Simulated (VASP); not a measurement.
Elastic constants (GPa) of a crystal from PBEsol GGA, VASP's PBE PAW potentials (set 64) (VASP 6.6.1):

|  | xx | yy | zz | yz | xz | xy |
|---|---|---|---|---|---|---|
| xx | 72.8 | 27.7 | 27.7 | 0.0 | 0.0 | 0.0 |
| yy | 27.7 | 72.8 | 27.7 | 0.0 | 0.0 | 0.0 |
| zz | 27.7 | 27.7 | 72.8 | 0.0 | 0.0 | 0.0 |
| yz | 0.0 | 0.0 | 0.0 | 29.7 | 0.0 | 0.0 |
| xz | 0.0 | 0.0 | 0.0 | 0.0 | 29.7 | 0.0 |
| xy | 0.0 | 0.0 | 0.0 | 0.0 | 0.0 | 29.7 |

Finite-difference elastic constants of metals are sensitive to mesh and smearing; shear constants can be off by tens of GPa.

Question: Work out the Voigt, Reuss and Hill moduli, Young's modulus and Poisson's ratio.

Answer: All eigenvalues are positive (smallest 29.7 GPa), so the crystal is stable. K_V = (C11+C22+C33+2(C12+C13+C23))/9 = (218.4 + 2×83.1)/9 = 42.7 GPa; G_V = (218.4 − 83.1 + 3×89.1)/15 = 26.8 GPa. From the compliances, K_R = 42.7 GPa and G_R = 26.4 GPa. Hill: K = 42.7 GPa, G = 26.6 GPa, E = 9KG/(3K+G) = 66.1 GPa, ν = (3K−2G)/(2(3K+G)) = 0.242. K/G = 1.61, below Pugh's 1.75; universal anisotropy A^U = 0.09.

Question: With a density of 10.01 g/cm³, what are the mean sound speeds?

Answer: v_l = √((K+4G/3)/ρ) = 2.79 km/s and v_t = √(G/ρ) = 1.63 km/s. The crystal is LiHg (space group Pm-3m), cubic.

The structure comes from a computed database's LiHg entry (Pm-3m); how it stands against other phases isn't given here. It was relaxed first. The electron count is odd and the run is not spin-polarised, which forces a metal.
